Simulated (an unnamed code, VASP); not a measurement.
# One calculation of NaHf2, two programs

File INCAR:

```
SYSTEM = NaHf2
  PREC = Accurate
  ENCUT = 600
  EDIFF = 1E-6
  ISMEAR = 0
  SIGMA = 0.1
  LREAL = .False.
  LASPH = .True.
  NELM = 100
  ALGO = Normal
  ISIF = 3
  LWAVE = .False.
  LCHARG = .False.
  GGA = PE
  IBRION = 2
  NSW = 90
  EDIFFG = -0.04
```

Contents of KPOINTS:

```
Automatic mesh
0
Gamma
  6 6 6
  0 0 0
```

Contents of POSCAR:

```
NaHf2
1.0
   -1.8051571930      1.8051571930      4.4282762390
    1.8051571930     -1.8051571930      4.4282762390
    1.8051571930      1.8051571930     -4.4282762390
Na Hf
1 2
Direct
    0.0000000000      0.0000000000      0.0000000000
    0.6650000000      0.6650000000      0.0000000000
    0.3350000000      0.3350000000      0.0000000000
```

Input for the unnamed code:

```yaml
crystal:
  lattice:
    - [-1.805157193, 1.805157193, 4.428276239]
    - [1.805157193, -1.805157193, 4.428276239]
    - [1.805157193, 1.805157193, -4.428276239]
  atoms:
    - { symbol: Na, position: [0.0, 0.0, 0.0] }
    - { symbol: Hf, position: [0.665, 0.665, 0.0] }
    - { symbol: Hf, position: [0.335, 0.335, 0.0] }
basis:
  ecutwfc: 420
kpoints:
  mp_grid: { grid: [6, 6, 6] }
hamiltonian:
  xc: pbe
scf:
  occupations: { method: gaussian, width: 0.1 }
  lower_state_search: "off"
output:
  forces: true
  stress: true
  eigenvalues: true
relax:
  adjacent_minimum: "off"
  f_tol: 0.04
  max_steps: 70
  cell: { stress_tol: 0.4 }
```

Alike in both runs: task relaxation of cell and atoms; functional PBE; k mesh 6 × 6 × 6; occupations gaussian, width 0.1 eV; no spin polarisation.

|  | VASP | unnamed code |
| --- | --- | --- |
| version | VASP 6.6.1 | unnamed code |
| potentials or method | VASP PAW PBE potentials, release 64 (Na_pv, Hf_pv) | scalar-relativistic, plane waves, PAW |
| plane-wave cutoff (eV) | 600 | 420 |
| valence electrons in the cell | 27 | 61 |

```tsv
	VASP	unnamed code	unnamed code less VASP
gap on the k mesh at the Fermi level, each at its own relaxed structure (eV)	none	none	-
relaxed volume (Å³/atom)	25.18	25.89	+0.714
relaxed cell length with the largest relative difference (Å)	8.039	8.321	+0.2815
energy change over the relaxation (meV/atom)	-752	-782	-30.0
```

A gap of «none» marks a metal or a gap that the smearing closes. The two sets of potentials don't hold the same shells in valence.

Caveats: the k mesh is coarse (spacing up to 0.41 Å⁻¹), so the values aren't converged; the volume moved by over 15 % (VASP). The runs have no spin-orbit coupling, so splittings on Hf are missing.

Cost of the runs:

- unnamed code: 127 s of wall time on 1 thread of an Arm Neoverse V1, started by `dft run input.yaml --threads 1 --pin off --max-ram 2560MiB --backend cpu --events-out ev --progress --plain --runs-dir out`.

Each time is that of a single run on a shared host, so it is rough. The unnamed code's time covers its whole relaxation, of 25 steps. The unnamed code was a development build.
